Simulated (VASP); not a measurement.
A convergence study with VASP on Gd (hcp): one setting is varied, all else stays as given below, so the limit is that of these other settings.

```xyz
2
Lattice="1.8150 -3.1437 0.0000 1.8150 3.1437 0.0000 0.0000 0.0000 5.7800" Properties=species:S:1:pos:R:3 pbc="T T T"
Gd     1.8150     1.0479     1.4450
Gd     1.8150    -1.0479     4.3350
```

Calculation: PBE GGA, VASP's PBE PAW potentials (set 64) (plane waves; VASP). The tightest run used: 550 eV cut-off, 21×21×11 Γ-centred mesh, tetrahedra with Blöchl corrections, potentials Gd_3.

The 4f electrons are frozen in the core of the lanthanide potential, so the 4f levels and their magnetism are missing.

| setting | E (eV/atom) | pressure (GPa) | irreducible k-points |
|---|---|---|---|
| 3×3×2 mesh | -4.5891 | -1.58 | 6 |
| 4×4×2 mesh | -4.5624 | -0.06 | 8 |
| 5×5×3 mesh | -4.5654 | -0.06 | 10 |
| 6×6×3 mesh | -4.6045 | -0.47 | 14 |
| 7×7×4 mesh | -4.5812 | -0.05 | 24 |
| 8×8×4 mesh | -4.5821 | -0.08 | 30 |
| 9×9×5 mesh | -4.5834 | -0.25 | 36 |
| 10×10×5 mesh | -4.5839 | -0.24 | 42 |
| 11×11×6 mesh | -4.5810 | -0.11 | 64 |

These are the cheaper rows. Estimate the results at 21×21×11 mesh, and how far the last row shown lies from them.

| quantity | tightest run | last row shown is off by |
|---|---|---|
| E (eV/atom) | -4.5809 | -0.0001 |
| pressure (GPa) | -0.15 | 0.04 |

The compound is Gd in the hcp structure. The cell was not relaxed at this level.
